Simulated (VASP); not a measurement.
Level of theory: PBE GGA, VASP's PBE PAW potentials (set 64) (plane waves; VASP).

A VASP calculation is set up with these files.

File KPOINTS:
```
kpoints
0
gamma
10 10 10
```

File POSCAR:
```
HgSe
1
   -0.0000000000     3.1346522976     3.1346522976
    3.1346522976     0.0000000000     3.1346522976
    3.1346522976     3.1346522976    -0.0000000000
Hg Se
1 1
Direct
  0.9840492676   0.9840492676   1.0159507324
  0.2500000000   0.2500000000   0.2500000000
```

**INCAR**
```
! general
SYSTEM =HgSe
PREC   =Accurate
ENCUT  =480
LREAL  =.False.
LASPH  =.True.

! electronic loop
EDIFF  =1E-7
NELM   =100
ALGO   =Normal
LMAXMIX=6

! smearing
ISMEAR =1
SIGMA  =0.1

! functional
GGA    =PE

! ions
ISIF   =2

! output
LWAVE  =.False.
LCHARG =.False.
```

POTCAR, in this order: Hg Se (PBE.64 set). Program: vasp_std.

What VASP printed:

### OSZICAR
```
       N       E                     dE             d eps       ncg     rms          rms(c)
DAV:   1     0.107394717806E+03    0.10739E+03   -0.80905E+03  4454   0.114E+03
DAV:   2     0.326185110255E+00   -0.10707E+03   -0.10158E+03  4991   0.269E+02
DAV:   3    -0.436045733921E+01   -0.46866E+01   -0.46589E+01  5271   0.578E+01
DAV:   4    -0.438596673075E+01   -0.25509E-01   -0.25505E-01  4851   0.442E+00
DAV:   5    -0.438611881773E+01   -0.15209E-03   -0.15208E-03  5316   0.322E-01    0.681E+00
DAV:   6    -0.408544946362E+01    0.30067E+00   -0.63706E-01  6411   0.119E+01    0.541E+00
DAV:   7    -0.407705901485E+01    0.83904E-02   -0.12113E-01  4881   0.284E+00    0.254E+00
DAV:   8    -0.407634666206E+01    0.71235E-03   -0.14094E-02  4681   0.168E+00    0.198E-01
DAV:   9    -0.407619163191E+01    0.15503E-03   -0.21080E-03  5356   0.704E-01    0.722E-02
DAV:  10    -0.407619592272E+01   -0.42908E-05   -0.19980E-04  4626   0.201E-01    0.335E-02
DAV:  11    -0.407621386709E+01   -0.17944E-04   -0.56534E-05  4661   0.856E-02    0.131E-02
DAV:  12    -0.407621146332E+01    0.24038E-05   -0.11898E-05  4822   0.506E-02    0.527E-03
DAV:  13    -0.407621175442E+01   -0.29110E-06   -0.17063E-06  4596   0.882E-03    0.250E-03
DAV:  14    -0.407621167833E+01    0.76096E-07   -0.13981E-07  3865   0.398E-03
   1 F= -.40762117E+01 E0= -.40762769E+01  d E =0.195681E-03
```

OUTCAR:
```
------------------------ aborting loop because EDIFF is reached ----------------------------------------
  FORCE on cell =-STRESS in cart. coord.  units (eV):
  Direction    XX          YY          ZZ          XY          YZ          ZX
  --------------------------------------------------------------------------------------
  Total        0.0833311      0.0833311      0.0234043     -0.3509737      0.0000000      0.0000000
  in kB        2.1673018      2.1673018      0.6087059     -9.1282385      0.0000000      0.0000000
  external PRESSURE =       1.6477698 kB  Pullay stress =       0.0000000 kB
  volume of cell :       61.60
      direct lattice vectors                 reciprocal lattice vectors
     0.000000000  3.134652298  3.134652298    -0.159507324  0.159507324  0.159507324
     3.134652298  0.000000000  3.134652298     0.159507324 -0.159507324  0.159507324
     3.134652298  3.134652298  0.000000000     0.159507324  0.159507324 -0.159507324
 POSITION                                       TOTAL-FORCE (eV/Angst)
 -----------------------------------------------------------------------------------
      3.13465      3.13465      6.16930        -0.000000     -0.000000      0.255595
      1.56733      1.56733      1.56733         0.000000      0.000000     -0.255595
 -----------------------------------------------------------------------------------
    total drift:                                0.000000      0.000000     -0.000024
  FREE ENERGIE OF THE ION-ELECTRON SYSTEM (eV)
  ---------------------------------------------------
  free  energy   TOTEN  =        -4.0762116783 eV

  energy  without entropy=       -4.0764073594  energy(sigma->0) =       -4.07627691
```
(Selected blocks of OUTCAR.)

The compound is HgSe in the zinc blende structure. This cell was strained or had an atom moved on purpose.
